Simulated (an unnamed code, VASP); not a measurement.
## InS: VASP beside the unnamed code

One calculation is typed for both programs; each brings its own data sets and cutoff. How far apart do they land? The structure shown is the end of the VASP relaxation below.

Method: plane waves, with VASP 6.6.1 beside it; single point at PBE and band structure at PBE, in the unnamed code.

## Step 1: Set-up

The cell holds 4 atoms: 2 In and 2 S. Its edges and angles: a = 3.789 Å, b = 3.789 Å, c = 13.000 Å, α = 90.0°, β = 90.0°, γ = 120.0°. Vacuum lies along c.

Coordinates:

```xyz
4
Lattice="3.7888 0.0000 0.0000 -1.8944 3.2812 0.0000 0.0000 0.0000 13.0000" Properties=species:S:1:pos:R:3
In    0.0000    2.1875    7.9076
In    0.0000    2.1875    5.0924
S     1.8944    1.0937    9.1584
S     1.8944    1.0937    3.8416
```

## Step 2: VASP: relaxation, PBE

This run makes the geometry at which the two programs are then compared.

Lines of VASP's logs that name or quote its potential files are left out.

INCAR reads:

```
SYSTEM = InS
PREC = Accurate
ENCUT = 400
EDIFF = 1E-06
NELM = 100
ISMEAR = 0
SIGMA = 0.05
LREAL = .FALSE.
ALGO = Normal
GGA = PE
NBANDS = 25
LWAVE = .FALSE.
LCHARG = .FALSE.
KPAR = 4
IBRION = 2
NSW = 60
ISIF = 2
EDIFFG = -0.01
```

POSCAR reads:

```
InS
1.0
    3.7888400000      0.0000000000      0.0000000000
   -1.8944200000      3.2812316909      0.0000000000
    0.0000000000      0.0000000000     13.0000000000
In S
2 2
Direct
    0.3333333333      0.6666666667      0.6092307692
    0.3333333333      0.6666666667      0.3907692308
    0.6666666667      0.3333333333      0.6867046153
    0.6666666667      0.3333333333      0.3132953847
```

KPOINTS reads:

```
Automatic mesh
0
Gamma
6 6 1
0 0 0
```

Potentials, in the order of the species: In_d and S (PBE family, release 64).

The run is started by

```console
$ mpirun -np 8 vasp_std
```

Numbers of over 12 decimals in the logs are rounded to 6 here.

What it wrote:

```text
[banner, memory and clock lines left out]
running    8 mpi-ranks, on    1 nodes
 distrk:  each k-point on    2 cores,    4 groups
 distr:  one band on    1 cores,    2 groups

 POSCAR found type information on POSCAR InS
 POSCAR found :  2 types and       4 ions
|                                                                             |
|           W    W    AA    RRRRR   N    N  II  N    N   GGGG   !!!           |
|           W    W   A  A   R    R  NN   N  II  NN   N  G    G  !!!           |
|           W    W  A    A  R    R  N N  N  II  N N  N  G       !!!           |
|           W WW W  AAAAAA  RRRRR   N  N N  II  N  N N  G  GGG   !            |
|           WW  WW  A    A  R   R   N   NN  II  N   NN  G    G                |
|           W    W  A    A  R    R  N    N  II  N    N   GGGG   !!!           |
|                                                                             |
|     For optimal performance we recommend to set                             |
|       NCORE = 2 up to number-of-cores-per-socket                            |
|     NCORE specifies how many cores store one orbital (NPAR=cpu/NCORE).      |
|     This setting can greatly improve the performance of VASP for DFT.       |
|     The default, NCORE=1 might be grossly inefficient on modern             |
|     multi-core architectures or massively parallel machines. Do your        |
|     Unfortunately you need to use the default for GW and RPA                |
|     calculations (for HF NCORE is supported but not extensively tested      |
|     yet).                                                                   |
|                                                                             |

 LDA part: xc-table for (Slater+PW92), standard interpolation
|                                                                             |
|           W    W    AA    RRRRR   N    N  II  N    N   GGGG   !!!           |
|           W    W   A  A   R    R  NN   N  II  NN   N  G    G  !!!           |
|           W    W  A    A  R    R  N N  N  II  N N  N  G       !!!           |
|           W WW W  AAAAAA  RRRRR   N  N N  II  N  N N  G  GGG   !            |
|           WW  WW  A    A  R   R   N   NN  II  N   NN  G    G                |
|           W    W  A    A  R    R  N    N  II  N    N   GGGG   !!!           |
|                                                                             |
|     The number of bands has been changed from the values supplied in        |
|     The orbitals not found in the WAVECAR file will be initialized with     |
|     random numbers, which is usually adequate. For correlated               |
|     calculations, however, you should redo the groundstate calculation.     |
|     I found NBANDS = 25. Now, NBANDS = 26.                                  |
|                                                                             |

 POSCAR, INCAR and KPOINTS ok, starting setup
 FFT: planning ... GRIDC
 FFT: planning ... GRID_SOFT
 FFT: planning ... GRID
 WAVECAR not read
 entering main loop
       N       E                     dE             d eps       ncg     rms          rms(c)
DAV:   1     0.316913967474E+03    0.31691E+03   -0.15386E+04   364   0.122E+03
DAV:   2     0.228384807100E+02   -0.29408E+03   -0.28620E+03   390   0.328E+02
DAV:   3    -0.140897810000E+02   -0.36928E+02   -0.36675E+02   460   0.140E+02
DAV:   4    -0.156981457993E+02   -0.16084E+01   -0.16039E+01   468   0.335E+01
DAV:   5    -0.157697043061E+02   -0.71559E-01   -0.71544E-01   552   0.625E+00    0.118E+01
DAV:   6    -0.149623219543E+02    0.80738E+00   -0.16102E+00   514   0.195E+01    0.720E+00
DAV:   7    -0.149391388765E+02    0.23183E-01   -0.98146E-01   546   0.757E+00    0.185E+00
DAV:   8    -0.149248719006E+02    0.14267E-01   -0.13650E-01   564   0.452E+00    0.197E+00
DAV:   9    -0.149260524390E+02   -0.11805E-02   -0.10807E-02   422   0.606E-01    0.122E+00
DAV:  10    -0.149263478327E+02   -0.29539E-03   -0.19268E-03   520   0.620E-01    0.696E-01
DAV:  11    -0.149262446063E+02    0.10323E-03   -0.13465E-03   502   0.352E-01    0.160E-01
DAV:  12    -0.149262599766E+02   -0.15370E-04   -0.15982E-04   446   0.726E-02    0.108E-01
DAV:  13    -0.149263248123E+02   -0.64836E-04   -0.20952E-04   534   0.136E-01    0.858E-02
DAV:  14    -0.149263279812E+02   -0.31689E-05   -0.31460E-05   444   0.328E-02    0.867E-02
DAV:  15    -0.149263283704E+02   -0.38921E-06   -0.10150E-06   294   0.750E-03
   1 F= -.14926328E+02 E0= -.14926328E+02  d E =-.149263E+02
[...]
2 F= -.15286439E+02 E0= -.15286439E+02  d E =-.360110E+00
[...]
3 F= -.15286453E+02 E0= -.15286453E+02  d E =-.360125E+00
[...]
4 F= -.15333084E+02 E0= -.15333084E+02  d E =-.466309E-01
[...]
5 F= -.15393627E+02 E0= -.15393627E+02  d E =-.107173E+00
 curvature:  -2.00 expect dE=-0.159E-02 dE for cont linesearch -0.158E-02
 ZBRENT: extrapolating
 opt :   4.2643  next Energy=   -15.395538 (dE=-0.109E+00)
 bond charge predicted
       N       E                     dE             d eps       ncg     rms          rms(c)
DAV:   1    -0.153864646778E+02    0.71620E-02   -0.18211E+00   370   0.716E+00    0.631E-01
DAV:   2    -0.153959910688E+02   -0.95264E-02   -0.10339E-01   518   0.250E+00    0.208E-01
DAV:   3    -0.153958386751E+02    0.15239E-03   -0.17078E-03   496   0.297E-01    0.189E-01
DAV:   4    -0.153957841454E+02    0.54530E-04   -0.27997E-04   548   0.123E-01    0.109E-01
DAV:   5    -0.153957717448E+02    0.12401E-04   -0.54863E-05   538   0.630E-02    0.426E-02
DAV:   6    -0.153957704046E+02    0.13402E-05   -0.97019E-06   382   0.177E-02    0.258E-02
DAV:   7    -0.153957710136E+02   -0.60903E-06   -0.26174E-06   316   0.163E-02
   6 F= -.15395771E+02 E0= -.15395771E+02  d E =-.109318E+00
 curvature:  -2.41 expect dE=-0.364E-04 dE for cont linesearch -0.356E-04
 trial: gam=-0.01628 g(F)=  0.151E-04 g(S)=  0.000E+00 ort = 0.928E-03 (trialstep = 0.165E+01)
 search vector abs. value=  0.344E-06
 reached required accuracy - stopping structural energy minimisation
```

From OUTCAR (step 2):

```text
ion  position               nearest neighbor table
   1  0.333  0.667  0.609-   3 2.41   3 2.41   3 2.41   2 2.84
   2  0.333  0.667  0.391-   4 2.41   4 2.41   4 2.41   1 2.84
   3  0.667  0.333  0.687-   1 2.41   1 2.41   1 2.41
   4  0.667  0.333  0.313-   2 2.41   2 2.41   2 2.41

  LATTYP: Found a hexagonal cell.
 ALAT       =     3.7888400000
 C/A-ratio  =     3.4311293166

 Subroutine GETGRP returns: Found 12 space group operations
 (whereof 12 operations were pure point group operations)

The static configuration has the point symmetry D_3h.

 Found      7 irreducible k-points:

   k-points           NKPTS =      7   k-points in BZ     NKDIM =      7   number of bands    NBANDS=     26

   dimension x,y,z NGX =    28 NGY =   28 NGZ =   90
   dimension x,y,z NGXF=    56 NGYF=   56 NGZF=  180

   ENCUT  =  400.0 eV  29.40 Ry    5.42 a.u.   6.18  6.18 21.20*2*pi/ulx,y,z

   NELECT =      38.0000    total number of electrons

 k-points in reciprocal lattice and weights: Automatic mesh
   0.00000000  0.00000000  0.00000000       0.028
   0.16666667  0.00000000  0.00000000       0.167
   0.33333333  0.00000000  0.00000000       0.167
   0.50000000  0.00000000  0.00000000       0.083
   0.16666667  0.16666667  0.00000000       0.167
   0.33333333  0.16666667  0.00000000       0.333
   0.33333333  0.33333333  0.00000000       0.056

 average (electrostatic) potential at core
       1-100.0641       2-100.0641       3 -90.2533       4 -90.2533

 E-fermi :   0.3529

 k-point     1 :       0.0000    0.0000    0.0000
  band No.  band energies     occupation
    ...
     15      -0.2573      2.00000
     16      -0.2573      2.00000
     17      -0.2037      2.00000
     18      -0.2037      2.00000
     19       0.0018      2.00000
     20       2.3455      0.00000
     21       3.8701      0.00000
     22       6.0164      0.00000
     23       6.2508      0.00000
     24       6.2508      0.00000
    ...

 k-point     2 :       0.1667    0.0000    0.0000
  band No.  band energies     occupation
    ...
     15      -1.4284      2.00000
     16      -1.2523      2.00000
     17      -0.5558      2.00000
     18      -0.4735      2.00000
     19       0.1021      2.00000
     20       3.1235      0.00000
     21       4.4959      0.00000
     22       5.2929      0.00000
     23       6.1344      0.00000
     24       6.3579      0.00000
    ...

 k-point     3 :       0.3333    0.0000    0.0000
  band No.  band energies     occupation
    ...
     15      -2.5456      2.00000
     16      -1.6405      2.00000
     17      -1.0743      2.00000
     18      -0.9446      2.00000
     19      -0.0691      2.00000
     20       3.0452      0.00000
     21       3.3471      0.00000
     22       5.0050      0.00000
     23       5.5891      0.00000
     24       6.2914      0.00000
    ...

  Total        2.2117654      2.2117654      0.0103949      0.0000000     -0.0000000      0.0000000
  in kB       21.9261881     21.9261881      0.1030490      0.0000000     -0.0000000      0.0000000
  external PRESSURE =      14.6518084 kB  Pullay stress =       0.0000000 kB

  energy-cutoff  :      400.00
  volume of cell :      161.62
      direct lattice vectors                 reciprocal lattice vectors
     3.788840000  0.000000000  0.000000000     0.263933024  0.152381803  0.000000000
    -1.894420000  3.281231691  0.000000000     0.000000000  0.304763605  0.000000000
     0.000000000  0.000000000 13.000000000     0.000000000  0.000000000  0.076923077

 POSITION                                       TOTAL-FORCE (eV/Angst)
 -----------------------------------------------------------------------------------
     -0.00000      2.18749      7.90757        -0.000000      0.000000      0.007721
     -0.00000      2.18749      5.09243        -0.000000     -0.000000     -0.007721
      1.89442      1.09374      9.15842         0.000000      0.000000      0.009835
      1.89442      1.09374      3.84158         0.000000     -0.000000     -0.009835
 -----------------------------------------------------------------------------------
    total drift:                               -0.000001      0.000001     -0.000000

  FREE ENERGIE OF THE ION-ELECTRON SYSTEM (eV)
  ---------------------------------------------------
  free  energy   TOTEN  =       -15.3957710136 eV

  energy  without entropy=      -15.3957710136  energy(sigma->0) =      -15.39577101

 reached required accuracy - stopping structural energy minimisation

[... 3 further parts left out ...]
```

The run keeps the 12 symmetry operations of its start, so it cannot find a distortion of lower symmetry.

## Step 3: unnamed code: single point, PBE

The unnamed code runs on its default PAW (the set named soft_2) files.

The same cell, functional, mesh and smearing now go to the unnamed code, which takes its cutoff from its data sets.

input.yaml reads:

```yaml
crystal:
  lattice:
    - [3.78884, 0.0, 0.0]
    - [-1.89442, 3.28123169, 0.0]
    - [0.0, 0.0, 13.0]
  atoms:
    - { symbol: In, position: [0.33333333, 0.66666667, 0.60827467] }
    - { symbol: In, position: [0.33333333, 0.66666667, 0.39172533] }
    - { symbol: S, position: [0.66666667, 0.33333333, 0.70449355] }
    - { symbol: S, position: [0.66666667, 0.33333333, 0.29550645] }
hamiltonian:
  xc: pbe
  pseudopotentials: { kind: paw }
kpoints:
  mp_grid: { grid: [6, 6, 1] }
scf:
  occupations: { method: gaussian, width: 0.05 }
  n_extra_bands: 5
output:
  forces: true
  eigenvalues: true
```

The run is started by

```console
$ dft run input.yaml --threads 2 --pin off --max-ram 4608MiB --backend cpu --events-out ev --progress --plain --runs-dir out
```

What it wrote:

```text
scf.n_extra_bands = 5 over 19 filled bands (N_el = 38.0): the run solves 24 bands
Engine: dft, aarch64-unknown-linux-gnu
Pseudopotentials: kind: paw
Pseudopotential: In, paw, valence charge 13, recommended cutoff 420 eV (normal), In.paw
Pseudopotential: S, paw, valence charge 6, recommended cutoff 420 eV (normal), S.paw
Functional definition: PBE
  parameter kappa = 0.804
  parameter beta = 0.066725
  exchange = pbe_x(kappa = kappa, mu = beta*pi^2/3)
  correlation = pbe_c(beta = beta)
Crystal: 4 atoms, lattice volume = 161.617 Å³
Basis set: ecut = 420 eV, 3163 PW (Γ), exchange–correlation on 54×54×180 points (8 copies of the dense FFT grid, shifted against one another)
Bands: 24, of which v1, the nominal top of the filled ones, is band 19 counted from 1 (18 counted from 0)
Symmetry: 12 space group operations
Space group: P-6m2 (ITA 187), of the structure as read, at distance tolerance 5.4e-5 Å
k-points: 7 of 36 (time reversal used)
Non-local potential: In, projectors of the file, l = 0: 2, l = 1: 2, l = 2: 2, l = 3: 2
Non-local potential: S, projectors of the file, l = 0: 2, l = 1: 2, l = 2: 2
PAW form: soft (Blöchl's): semilocal exchange-correlation on the pseudo side does not see the compensation charge
PAW one-centre angular grid: In, 590 points (default); XC on 64 Gauss nodes
PAW one-centre angular grid: S, 110 points (default); XC on 64 Gauss nodes
Initial density: superposition of atomic densities (neutral atoms: chi_scale 0, normalization atom), corrected by the library's trained network
Initial wavefunctions: pseudopotential atomic-orbital guess
Functional: x = pbe(κ = 0.804, μ = 0.219515), c = pbe(β = 0.066725)
SCF iter   1: F=—  HF=-13001.867299 eV  |F-HF|=—  |Δ(HF+E_count)|=         —  Δρ=1.64e-3  dr2=9.44e-3  ethr=1.77e-3  ⟨swp⟩=6.7  Hψ=879  notcnv=0
preconditioner: auto → Resta (q_TF=auto, 2.143 Å⁻¹)  ε∞=2.7  [insulator: Δε(μ)=2.223 eV  Ē_g=13.771 eV  σ=0.050 eV  W_gap=1.00  n_scr=26 (ndim 8)  ℏωp=18.0 eV  f_vac=0.366  D(μ)=0.00/eV (n_scr^D=0)  ε∞_Penn≈2.7  vacuum switching on, ρ_ref=1.4e-2 e/Å³]
SCF iter   2: F=—  HF=-13001.864892 eV  |F-HF|=—  |Δ(HF+E_count)|=   2.41e-3  Δρ=5.48e-4  dr2=1.01e-3  ethr=2.48e-5  ⟨swp⟩=2.0  Hψ=363  notcnv=0
SCF iter   3: F=—  HF=-13001.864999 eV  |F-HF|=—  |Δ(HF+E_count)|=   1.07e-4  Δρ=3.10e-4  dr2=1.55e-4  ethr=2.66e-6  ⟨swp⟩=2.6  Hψ=256  notcnv=0
SCF iter   4: F=—  HF=-13001.865277 eV  |F-HF|=—  |Δ(HF+E_count)|=   2.77e-4  Δρ=1.14e-4  dr2=2.64e-5  ethr=4.09e-7  ⟨swp⟩=2.4  Hψ=228  notcnv=0
SCF iter   5: F=—  HF=-13001.865167 eV  |F-HF|=—  |Δ(HF+E_count)|=   1.10e-4  Δρ=2.25e-5  dr2=1.06e-6  ethr=6.95e-8  ⟨swp⟩=2.6  Hψ=266  notcnv=0
SCF iter   6: F=-13001.865168 eV  HF=-13001.865168 eV  |F-HF|=2.98e-8  |Δ(HF+E_count)|=   7.91e-7  Δρ=4.52e-6  dr2=3.41e-8  ethr=2.63e-10  ⟨swp⟩=8.7  Hψ=964  notcnv=0
SCF 1 converged in 6 iterations: F = -13001.865168 eV  dr2 = 3.41e-8
  greatest PAW one-centre occupation: 0.982 electrons in one spin orbital (limit 2), on the In atom at site 0 (counted from 0), in its partial waves of l = 2
SCF converged after 6 iterations
Free energy (F): -13001.865168 eV
Harris-Foulkes:  -13001.865168 eV  (|F-HF|=2.98e-8)
Internal energy: -13001.865168 eV  (E = F + TS)
E sigma→0 (E₀):  -13001.865168 eV
Fermi energy:    2.404078 eV
--- Per-component energies (eV) ---
  E_band       = -297.721040
  E_kinetic    = 699.059449
  E_local      = -7894.575395  (includes V_loc(G=0)·N_el)
  E_nonlocal   = 792.523393
  E_hartree    = 3548.265452
  E_xc         = -623.870495
  E_vxc        = -372.235030  (∫ρ·V_xc dr)
  E_paw        = -9512.031492  (= ΣΔE_a)
  E_vpaw       = -619.022728  (= ΣTr[D̂ρ^β])
  E_aug_tail   = 0.000056  (compensation charges beyond the density's cutoff)
  E_ewald      = -11.236136
  E_smearing   = -0.000000  (= −TS)
  E_closure    = 0.000000  (closes the sum)
  Σ components = -13001.865168   (vs F -13001.865168, Δ=0.00e0)
--- Forces (eV/Å), atoms counted from 1 ---
  atom   1  In    -0.00000000    -0.00000000     0.00850303
  atom   2  In    -0.00000000    -0.00000000    -0.00850303
  atom   3  S      0.00000000     0.00000000     0.00992549
  atom   4  S      0.00000000     0.00000000    -0.00992549
  max |Σ_I F_I| component: 6.48e-17 eV/Å
--- Band table (eV; the first three rows and the last of 7) ---
  k-point 0: bands = [... 15 lower, 0.9231, 0.9767, 0.9767, 1.1852, 3.5201, 5.0485, 7.2082, 7.4196, ... 1 higher]
  k-point 1: bands = [... 15 lower, -0.0719, 0.6244, 0.7068, 1.2861, 4.3004, 5.6731, 6.4709, 7.3047, ... 1 higher]
  k-point 2: bands = [... 15 lower, -0.4524, 0.1056, 0.2354, 1.1148, 4.2237, 4.5267, 6.1809, 6.7626, ... 1 higher]
  k-point 6: bands = [... 15 lower, -1.5157, -0.3892, 0.0032, 0.5293, 4.0282, 4.9623, 5.5729, 6.5234, ... 1 higher]
```

Elapsed: 1.5 s, on 2 threads of Arm Neoverse V2, shared host; peak memory 0.34 GiB.

In the SCF lines HF is the Harris–Foulkes energy and dr2 the Hartree energy of the density residual, in eV; the loop may stop once dr2 is under the threshold and the program's other checks hold. Hψ counts applications of the Hamiltonian.

## Step 4: Side by side

Known differences besides the potentials themselves: the cutoff is 420 eV in the unnamed code and 400 eV in VASP; VASP leaves aspherical gradient terms in its spheres out (LASPH is not set), the unnamed code keeps them. Total energies have different zeros and are not compared.

Compared:

| quantity | unnamed code | VASP | difference |
| --- | --- | --- | --- |
| gap on the k mesh (eV) | 2.234 | 2.243 | -0.009 |

A gap on the mesh is an upper bound, since the band edges may lie between its points. VASP's last cycles still show a density residual of 3e-03, so its state may not be settled.

(Part 1 of 2 ends here.)

[Lines on the potential files, build, host, timing and source positions are cut from VASP's logs without a mark.]

[Logs are printed without paths, hosts, clocks, repeated set-up lines and the standing remarks that a program may print on its own settings, such as how far it seeks lower states.]

[Hosts, paths, dates, database ids (printed as entryN), source tags and the programs' standing remarks are cut or masked in the printed files.]
